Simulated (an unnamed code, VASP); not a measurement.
**GeS2 (1T-GeS2, 3 layers, AA): VASP beside the unnamed code**

Aim: how closely do two programs agree when they are given the same cell, functional and k mesh? Of the first pair: The structure shown is the start of the unnamed-code relaxation below; VASP solves that cell, so the two are compared at the walk's first step.

Calculated with the unnamed code; plane waves, with VASP 6.6.1 beside it; PBE with D3(BJ).

## 1. Starting point

The cell holds 9 atoms: 6 S and 3 Ge. Cell: a = 3.450 Å, b = 3.450 Å, c = 53.767 Å, α = 90.0°, β = 90.0°, γ = 120.0°. Vacuum lies along c.

## 2. The unnamed code: relaxation, PBE with D3(BJ)

The unnamed code runs on its default PAW (the set named soft_2) files.

The two programs are compared at the cell with which this relaxation starts, whose forces are those of its first step.

Contents of input.yaml:

```yaml
crystal:
  lattice:
    - [3.45, 0.0, 0.0]
    - [-1.725, 2.9877876431, 0.0]
    - [0.0, 0.0, 53.7665631453]
  atoms:
    - { symbol: S, position: [0.6666666667, 0.3333333333, 0.3942971014] }
    - { symbol: Ge, position: [0.0, 0.0, 0.410932481] }
    - { symbol: S, position: [0.3333333333, 0.6666666667, 0.4275678607] }
    - { symbol: S, position: [0.6666666667, 0.3333333333, 0.4833646204] }
    - { symbol: Ge, position: [0.0, 0.0, 0.5] }
    - { symbol: S, position: [0.3333333333, 0.6666666667, 0.5166353796] }
    - { symbol: S, position: [0.6666666667, 0.3333333333, 0.5724321393] }
    - { symbol: Ge, position: [0.0, 0.0, 0.589067519] }
    - { symbol: S, position: [0.3333333333, 0.6666666667, 0.6057028986] }
  periodic: [true, true, false]
kpoints:
  mp_grid: { grid: [9, 9, 1] }
hamiltonian:
  xc: pbe
  dispersion: d3bj
scf:
  occupations: { method: fermi_dirac, width: 0.05 }
  convergence: { dr2_threshold: 1.0e-09 }
relax:
  f_tol: 0.015
  max_steps: 90
  cell: {}
output:
  write_potential: true
  write_density: true
  volumetric_format: npy
```

Run with:

```console
dft run input.yaml --threads 2 --pin off --max-ram 3072MiB --backend cpu --events-out ev --progress --plain --runs-dir out
```

Numbers of over 12 decimals in the logs are rounded to 6 here.

What it wrote:

```text
Warning: relax.cell: scf.convergence.dr2_threshold = 1e-9 eV is looser than the 1.97139280964e-10 eV advised for a relaxation that steers and ends on the stress (1e-10 eV for each atom of the cell: 9, times the square of relax.cell.stress_2d_tol = 0.05 N/m over 21.4 Å (the atoms' height at the walk's start and 5 Å past either face), 2.340e-2 GPa, over a crystal's default 0.05). What an SCF threshold leaves in a stress goes as its square root, and in the free energy as the threshold itself, and one threshold admits the most on a small cell: [figures from the program's tests cut] Set scf.convergence.dr2_threshold to 1.97139280964e-10 eV or tighter. [rest of the remark cut]
Engine: dft, aarch64-unknown-linux-gnu
Pseudopotentials: kind: paw
Pseudopotential: S, paw, valence charge 6, recommended cutoff 420 eV (normal), S.paw
Pseudopotential: Ge, paw, valence charge 14, recommended cutoff 420 eV (normal), Ge.paw
Functional definition: PBE
  parameter kappa = 0.804
  parameter beta = 0.066725
  exchange = pbe_x(kappa = kappa, mu = beta*pi^2/3)
  correlation = pbe_c(beta = beta)
Crystal: 9 atoms, lattice volume = 554.219 Å³
Basis set: ecut = 420 eV, 10751 PW (Γ), exchange–correlation on 48×48×720 points (8 copies of the dense FFT grid, shifted against one another)
Bands: 48, of which v1, the nominal top of the filled ones, is band 39 counted from 1 (38 counted from 0)
Symmetry: 12 space group operations
Space group: P-3m1 (ITA 164), of the structure as read, at distance tolerance 8.2e-5 Å
k-points: 12 of 81
Non-local potential: S, projectors of the file, l = 0: 2, l = 1: 2, l = 2: 2
Non-local potential: Ge, projectors of the file, l = 0: 2, l = 1: 2, l = 2: 3, l = 3: 1
PAW form: soft (Blöchl's): semilocal exchange-correlation on the pseudo side does not see the compensation charge
PAW one-centre angular grid: S, 110 points (default); XC on 64 Gauss nodes
PAW one-centre angular grid: Ge, 590 points (default); XC on 64 Gauss nodes
Initial density: superposition of atomic densities (neutral atoms: chi_scale 0, normalization atom), corrected by the library's trained network
Initial wavefunctions: pseudopotential atomic-orbital guess
Functional: x = pbe(κ = 0.804, μ = 0.219515), c = pbe(β = 0.066725)
SCF iter   1: F=—  HF=-18292.027008 eV  |F-HF|=—  |Δ(HF+E_count)|=         —  Δρ=2.99e-3  dr2=7.03e-2  ethr=1.77e-3  ⟨swp⟩=14.9  Hψ=4075  notcnv=0  defer=8
preconditioner: auto → Resta (q_TF=auto, 1.968 Å⁻¹)  ε∞=1.6  [insulator: Δε(μ)=0.702 eV  Ē_g=18.049 eV  σ=0.050 eV  W_gap=1.00  n_scr=32 (ndim 8)  ℏωp=13.9 eV  f_vac=0.720  D(μ)=0.00/eV (n_scr^D=0)  ε∞_Penn≈1.6  vacuum switching on, ρ_ref=2.4e-2 e/Å³]
SCF iter   2: F=—  HF=-18292.012583 eV  |F-HF|=—  |Δ(HF+E_count)|=   1.44e-2  Δρ=1.47e-3  dr2=4.52e-2  ethr=9.01e-5  ⟨swp⟩=4.7  Hψ=1608  notcnv=0  defer=31
SCF iter   3: F=—  HF=-18292.007955 eV  |F-HF|=—  |Δ(HF+E_count)|=   4.63e-3  Δρ=8.78e-4  dr2=1.11e-2  ethr=5.80e-5  ⟨swp⟩=3.6  Hψ=990  notcnv=0  defer=30
SCF iter   4: F=—  HF=-18292.007884 eV  |F-HF|=—  |Δ(HF+E_count)|=   7.08e-5  Δρ=4.42e-4  dr2=1.74e-3  ethr=1.42e-5  ⟨swp⟩=2.9  Hψ=853  notcnv=0  defer=30
SCF iter   5: F=—  HF=-18292.008409 eV  |F-HF|=—  |Δ(HF+E_count)|=   5.25e-4  Δρ=1.08e-4  dr2=7.53e-5  ethr=2.23e-6  ⟨swp⟩=3.1  Hψ=967  notcnv=0  defer=30
SCF iter   6: F=—  HF=-18292.008426 eV  |F-HF|=—  |Δ(HF+E_count)|=   1.70e-5  Δρ=2.04e-5  dr2=3.04e-6  ethr=9.66e-8  ⟨swp⟩=3.0  Hψ=1224  notcnv=0  defer=30
SCF iter   7: F=—  HF=-18292.008328 eV  |F-HF|=—  |Δ(HF+E_count)|=   9.83e-5  Δρ=8.65e-6  dr2=3.92e-7  ethr=3.90e-9  ⟨swp⟩=3.0  Hψ=1312  notcnv=0  defer=30
SCF iter   8: F=—  HF=-18292.008329 eV  |F-HF|=—  |Δ(HF+E_count)|=   4.01e-7  Δρ=3.18e-6  dr2=7.52e-8  ethr=5.03e-10  ⟨swp⟩=3.1  Hψ=1226  notcnv=0  defer=30
SCF iter   9: F=—  HF=-18292.008329 eV  |F-HF|=—  |Δ(HF+E_count)|=   5.53e-9  Δρ=7.17e-7  dr2=2.67e-9  ethr=9.64e-11  ⟨swp⟩=2.8  Hψ=1161  notcnv=0  defer=30
SCF iter  10: F=-18292.008329 eV  HF=-18292.008329 eV  |F-HF|=1.47e-9  |Δ(HF+E_count)|=   7.77e-9  Δρ=2.26e-7  dr2=2.69e-10  ethr=1.28e-12  ⟨swp⟩=12.8  Hψ=4939  notcnv=0
SCF 1 converged in 10 iterations: F = -18292.008329 eV  dr2 = 2.69e-10
  greatest PAW one-centre occupation: 0.999 electrons in one spin orbital (limit 2), on the Ge atom at site 4 (counted from 0), in its partial waves of l = 2
[...]
SCF iter   6: F=—  HF=-18301.631040 eV  |F-HF|=—  |Δ(HF+E_count)|=   4.99e-8  Δρ=4.05e-6  dr2=1.39e-7  ethr=6.99e-10  ⟨swp⟩=2.9  Hψ=1115  notcnv=0
SCF iter   7: F=—  HF=-18301.631040 eV  |F-HF|=—  |Δ(HF+E_count)|=   2.55e-8  Δρ=9.13e-7  dr2=4.89e-9  ethr=1.78e-10  ⟨swp⟩=3.1  Hψ=1116  notcnv=0
SCF iter   8: F=-18301.631040 eV  HF=-18301.631040 eV  |F-HF|=2.91e-11  |Δ(HF+E_count)|=  6.11e-10  Δρ=1.57e-7  dr2=1.82e-10  ethr=1.28e-12  ⟨swp⟩=11.4  Hψ=4470  notcnv=0
SCF 12 converged in 8 iterations: F = -18301.631040 eV  dr2 = 1.82e-10
relax step  12: F+E_penalty+E_count = -18301.63103954 eV  Δ(F+E_penalty+E_count) = -7.677e-5 eV  max|allowed force component| = 5.906e-4 eV/Å  Δτ_max = 0.0058 Å  P = -0.001 N/m  Ω = 543.025 Å³  energy of the carried Pulay correction = +6.824e-4 eV  fix = [c, alpha, beta]  reactions: c -0.000 N/m  (8 SCF iters, accepted)
Initial wavefunctions: pseudopotential atomic-orbital guess (no wavefunctions were taken with the density)
iter 1 solved again at ethr=4.18e-7 eV; its pass at ethr=3.10e-3 eV (dr2=3.26e-4 eV) is discarded
SCF iter   1: F=—  HF=-18301.630898 eV  |F-HF|=—  |Δ(HF+E_count)|=         —  Δρ=5.78e-6  dr2=5.60e-8  ethr=4.18e-7  ⟨swp⟩=5.2  Hψ=5917  notcnv=0
eigensolver tolerance schedule: the retry pair's looser diagonalisation over-reported the residual by 5817.64 of it (diagonalisation noise at 3.63 of the residual, at the tolerance the schedule requests for it); recorded, not acted on — ethr = c·dr2/N_el stays at c = 1.0e-1
preconditioner: auto → Resta (q_TF=auto, 1.974 Å⁻¹)  ε∞=2.3  [insulator: Δε(μ)=0.726 eV  Ē_g=9.827 eV  σ=0.050 eV  W_gap=1.00  n_scr=32 (ndim 8)  ℏωp=11.0 eV  f_vac=0.668  D(μ)=0.01/eV (n_scr^D=0)  ε∞_Penn≈2.3  vacuum switching on, ρ_ref=7.0e-3 e/Å³]
SCF iter   2: F=—  HF=-18301.630624 eV  |F-HF|=—  |Δ(HF+E_count)|=   2.73e-4  Δρ=4.07e-6  dr2=3.26e-8  ethr=7.18e-11  ⟨swp⟩=5.6  Hψ=2269  notcnv=0
SCF iter   3: F=—  HF=-18301.630624 eV  |F-HF|=—  |Δ(HF+E_count)|=   2.98e-8  Δρ=1.02e-6  dr2=3.77e-9  ethr=4.18e-11  ⟨swp⟩=2.1  Hψ=830  notcnv=0
SCF iter   4: F=—  HF=-18301.630624 eV  |F-HF|=—  |Δ(HF+E_count)|=   1.40e-9  Δρ=2.91e-7  dr2=3.00e-9  ethr=1.28e-12  ⟨swp⟩=18.4  Hψ=5233  notcnv=0
SCF iter   5: F=—  HF=-18301.630624 eV  |F-HF|=—  |Δ(HF+E_count)|=  2.18e-11  Δρ=1.81e-7  dr2=1.03e-9  ethr=1.28e-12  ⟨swp⟩=7.5  Hψ=3579  notcnv=0
SCF iter   6: F=-18301.630624 eV  HF=-18301.630624 eV  |F-HF|=3.49e-10  |Δ(HF+E_count)|=  2.47e-10  Δρ=6.04e-8  dr2=3.79e-11  ethr=1.28e-12  ⟨swp⟩=8.2  Hψ=3079  notcnv=0
SCF 13 converged in 6 iterations: F = -18301.630624 eV  dr2 = 3.79e-11
relax step  13: F+E_penalty+E_count = -18301.63062421 eV  Δ(F+E_penalty+E_count) = +4.153e-4 eV  max|allowed force component| = 5.860e-4 eV/Å  Δτ_max = 0.0000 Å  P = -0.020 N/m  Ω = 543.025 Å³  fix = [c, alpha, beta]  reactions: c -0.000 N/m  stress off target by 1.99e-2 N/m on what of the cell is left free  SCF on the basis re-selected at this cell (its energy is not comparable with the rows above)  (6 SCF iters)
basis re-selected at this cell: Δ(F+E_penalty+E_count) = +4.153e-4 eV, ΔP = -0.019 N/m vs the last step (what re-selecting the basis moved, of the pressure what is left beyond the Pulay correction that the steps carried, after the strain that the cell walked since its last selection, with what the two solves' SCF thresholds leave and, on support functions, any second-order correction that the steps lacked; it is no m [...]
SCF converged after 6 iterations
Free energy (F): -18301.630624 eV
Harris-Foulkes:  -18301.630624 eV  (|F-HF|=3.49e-10)
Internal energy: -18301.630480 eV  (E = F + TS)
E sigma→0 (E₀):  -18301.630552 eV
Entropy (-TS):   -0.000144 eV (-0.016 meV/atom)
Fermi energy:    -5.999099 eV
--- Per-component energies (eV) ---
  E_band       = -1492.675887
  E_kinetic    = 975.223078
  E_local      = -439134.056361  (includes V_loc(G=0)·N_el)
  E_nonlocal   = 1435.749955
  E_hartree    = 218464.772473
  E_xc         = -807.351135
  E_vxc        = -716.387887  (∫ρ·V_xc dr)
  E_paw        = -9670.159728  (= ΣΔE_a)
  E_vpaw       = -982.753102  (= ΣTr[D̂ρ^β])
  E_aug_tail   = 0.000985  (compensation charges beyond the density's cutoff)
  E_ewald      = 210436.818473
  E_disp       = -2.628221  (pairwise vdW)
  E_smearing   = -0.000144  (= −TS)
  E_closure    = 0.000000  (closes the sum)
  Σ components = -18301.630624   (vs F -18301.630624, Δ=0.00e0)
--- Forces (eV/Å), atoms counted from 1 ---
  atom   1  S     -0.00000000     0.00000000    -0.00050362
  atom   2  Ge    -0.00000000    -0.00000000    -0.00058598
  atom   3  S      0.00000000    -0.00000000    -0.00020548
  atom   4  S      0.00000000     0.00000000    -0.00010511
  atom   5  Ge     0.00000000    -0.00000000     0.00000000
  atom   6  S      0.00000000    -0.00000000     0.00010511
  atom   7  S      0.00000000     0.00000000     0.00020548
  atom   8  Ge     0.00000000     0.00000000     0.00058598
  atom   9  S      0.00000000    -0.00000000     0.00050362
  max |Σ_I F_I| component: 1.85e-17 eV/Å
--- 2D stress c σ (N/m, compression-positive) ---
       -0.019923      -0.000000      -0.000000
        0.000000      -0.019923      -0.000000
       -0.000000      -0.000000      -0.000000
  P = ½ c Tr σ = -0.0199 N/m
--- Band table (eV; the first three rows and the last of 12) ---
  k-point 0: bands = [... 35 lower, -6.6005, -6.6005, -6.5744, -6.5744, -4.2754, -3.8942, -3.5332, -2.3479, ... 5 higher]
  k-point 1: bands = [... 35 lower, -6.7134, -6.4870, -6.4189, -6.3787, -3.6441, -3.5504, -3.4508, -1.8797, ... 5 higher]
  k-point 2: bands = [... 35 lower, -6.7375, -6.5890, -6.4914, -6.4213, -4.2968, -4.0968, -3.9235, -1.4788, ... 5 higher]
  k-point 11: bands = [... 35 lower, -7.4403, -7.4403, -7.0644, -7.0644, -4.7235, -4.3327, -3.9380, -0.8600, ... 5 higher]
  the weakly bound empty levels are not read free of the cell's end (no_gap_told)
--- Relaxed structure (12 steps of the walk, 11 accepted, 1 SCFs on fresh bases) ---
  F+E_penalty+E_count = -18301.63062421 eV   max|allowed force component| = 5.860e-4 eV/Å   (the final SCF, on the basis selected at the relaxed cell)
  cell:  # Å, volume = 543.0248 Å³
    - [3.414982, 0.0, 0]
    - [-1.707491, 2.957461, 0]
    - [0, 0, 53.7665631453]
  atoms:
    - { symbol: S, position: [0.666667, 0.333333, 0.366971] }
    - { symbol: Ge, position: [0, 0, 0.392963] }
    - { symbol: S, position: [0.333333, 0.666667, 0.418916] }
    - { symbol: S, position: [0.666667, 0.333333, 0.474058] }
    - { symbol: Ge, position: [0, 0, 0.5] }
    - { symbol: S, position: [0.333333, 0.666667, 0.525942] }
    - { symbol: S, position: [0.666667, 0.333333, 0.581084] }
    - { symbol: Ge, position: [0, 0, 0.607037] }
    - { symbol: S, position: [0.333333, 0.666667, 0.633029] }
```

Run time: 2.2 min. Hardware: 2 threads of Arm Neoverse V2, shared host; peak memory 0.87 GiB.

The column dr2 measures how far the density is from self-consistency, as an energy; F and HF (Harris–Foulkes) agree once it is small.

[end of part 1 of 2]

[Lines on the potential files, build, host, timing and source positions are cut from VASP's logs without a mark.]

[Logs are printed without paths, hosts, clocks, repeated set-up lines and the standing remarks that a program may print on its own settings, such as how far it seeks lower states.]

[Hosts, paths, dates, database ids (printed as entryN), source tags and the programs' standing remarks are cut or masked in the printed files.]

[VASP runs that did not converge can be left out without a line of their own.]
